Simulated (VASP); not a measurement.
VASP runs on VN (rock salt) share one base input (PBE GGA, plane waves, VASP's PBE PAW potentials (set 64)) and change the settings named in each case.

**KPOINTS**
```
Regular mesh
0
Gamma
14 14 14
0 0 0
```

POSCAR:
```
VN
1
    0.0000000000     2.0700000000     2.0700000000
    2.0700000000     0.0000000000     2.0700000000
    2.0700000000     2.0700000000     0.0000000000
V N
1 1
Direct
  0.0000000000   0.0000000000   0.0000000000
  0.5000000000   0.5000000000   0.5000000000
```

**INCAR**
```
SYSTEM = VN
PREC = Accurate; ENCUT = 520; LREAL = F
LASPH = T
EDIFF = 1E-6; NELM = 100; ALGO = Normal
LMAXMIX = 4
ISMEAR = 1; SIGMA = 0.1
GGA = PE
ISIF = 2
LWAVE = F; LCHARG = F
```

POTCAR, in this order: V_sv N (PBE.64 set). Program: vasp_std.

```tsv
change	E(σ→0) (eV/atom)	pressure (GPa)	−TS (eV)	irreducible k-points
base run	-9.6476	-4.30	0.0001	104
KPOINTS 1×1×1 Γ-centred mesh	-0.0095	145.52	-0.1453	1
KPOINTS 2×2×2 Γ-centred mesh	-9.4679	-4.00	0.0014	3
KPOINTS 3×3×3 Γ-centred mesh	-9.4887	0.62	-0.0120	4
KPOINTS 10×10×10 Γ-centred mesh	-9.6525	-4.60	-0.0014	47
KPOINTS 16×16×16 Γ-centred mesh	-9.6490	-4.52	-0.0002	145
KPOINTS 17×17×17 Γ-centred mesh	-9.6476	-4.33	-0.0011	165
KPOINTS 19×19×19 Γ-centred mesh	-9.6483	-4.50	-0.0008	220
```

Left out are runs that ran out of time, are held back, or changed the cell or the kind of run, fixed moments of cells without a moment, rows past the twelfth, gaps on odd meshes, pressures of charged cells and columns that move by less than the noise.

The compound is VN in the rock salt structure, which distorts at low temperature. The cell was not relaxed at this level. The run is not spin-polarised, so no magnetic state was tried. VASP warned that the highest band is occupied, so more bands are needed.
